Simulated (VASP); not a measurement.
Calculation: LDA (Ceperley-Alder, Perdew-Zunger), VASP's LDA PAW potentials (set 64) (plane waves; VASP).

The input files of a VASP run:

### POSCAR
```
Sn
1.0
  0.0000000000   3.2382600560   3.2382600560
  3.2382600560   0.0000000000   3.2382600560
  3.2382600560   3.2382600560   0.0000000000
Sn
2
Direct
  0.0000000000   0.0000000000   0.0000000000
  0.2500000000   0.2500000000   0.2500000000
```

### INCAR
```
SYSTEM = Sn
PREC = Accurate
ENCUT = 400
EDIFF = 1E-6
NELM = 100
ALGO = Normal
LREAL = .FALSE.
LASPH = .TRUE.
ISMEAR = 1
SIGMA = 0.1
LMAXMIX = 4
LWAVE = .FALSE.
LCHARG = .FALSE.
IBRION = 2
ISIF = 3
NSW = 60
EDIFFG = -0.01
```

### KPOINTS
```
Automatic mesh
0
Gamma
9 9 9
0 0 0
```

POTCAR, in this order: Sn_d (LDA.64 set). Program: vasp_std.

Unless said otherwise, spin-orbit coupling is left out, though it shifts the bands of the heavy elements here.

Q: Estimate the energy per atom (σ→0), band gap (on the k-mesh).

A: 
The energy per atom (σ→0) is -4.469 eV/atom and the band gap (on the k-mesh) comes out as none (metal, semimetal or under 0.01 eV).

### OSZICAR
```
...
DAV:   5    -0.906694982101E+01   -0.23352E-01   -0.23352E-01  1738   0.513E+00    0.335E+00
DAV:   6    -0.898033848778E+01    0.86611E-01   -0.43667E-02  1408   0.258E+00    0.190E+00
DAV:   7    -0.893668038094E+01    0.43658E-01   -0.76340E-02  1286   0.253E+00    0.150E-01
DAV:   8    -0.893721804155E+01   -0.53766E-03   -0.47705E-03  1408   0.854E-01    0.664E-02
DAV:   9    -0.893732109217E+01   -0.10305E-03   -0.18136E-04  1618   0.111E-01    0.232E-02
DAV:  10    -0.893731619751E+01    0.48947E-05   -0.27878E-05  1614   0.640E-02    0.591E-03
DAV:  11    -0.893731667825E+01   -0.48074E-06   -0.13087E-06  1004   0.879E-03
   1 F= -.89373167E+01 E0= -.89372876E+01  d E =-.893732E+01
```

The compound is Sn in the diamond structure, grey tin, stable below 13 °C. It was relaxed first. The start is the result of an earlier pass.
